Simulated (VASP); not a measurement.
Data:

```
W
1.0
    4.50735     0.00000     0.00000
   -2.25368     3.90348     0.00000
    0.00000     0.00000    24.32962
W
10
Direct
  0.00000   0.00000   0.32983
  0.66667   0.33333   0.36764
  0.33333   0.66667   0.40546
  0.00000   0.00000   0.44327
  0.66667   0.33333   0.48109
  0.33333   0.66667   0.51891
  0.00000   0.00000   0.55673
  0.66667   0.33333   0.59454
  0.33333   0.66667   0.63236
  0.00000   0.00000   0.67017
```

Method: PBE GGA, VASP's PBE PAW potentials (set 64) (plane waves; VASP). Settings: PREC = Normal, EDIFF = 1E-5, 400 eV cut-off, 7×7×1 Γ-centred mesh, first-order Methfessel-Paxton smearing of 0.10 eV, potentials W_sv.

### Question
The ions are relaxed. Give the cell that the relaxation ends in.

### Answer

```
W
1.0
    4.50735     0.00000     0.00000
   -2.25368     3.90348     0.00000
    0.00000     0.00000    24.32962
W
10
Cartesian
 -2.25368   3.90348   8.29853
  2.25368   1.30116   9.02077
  0.00000   2.60232   9.71253
  4.50735   0.00000  10.80171
  2.25368   1.30116  11.67309
  0.00000   2.60232  12.65653
  0.00000   0.00000  13.52791
  2.25368   1.30116  14.61709
  0.00000   2.60232  15.30885
  0.00000   0.00000  16.03109
```

### Question
How much energy does the relaxation gain?

### Answer
The energy (σ→0) changes by -105.1 meV/atom, in 13 ionic steps.

The cell is a thin slab with vacuum, built from W (bcc): (111) face.
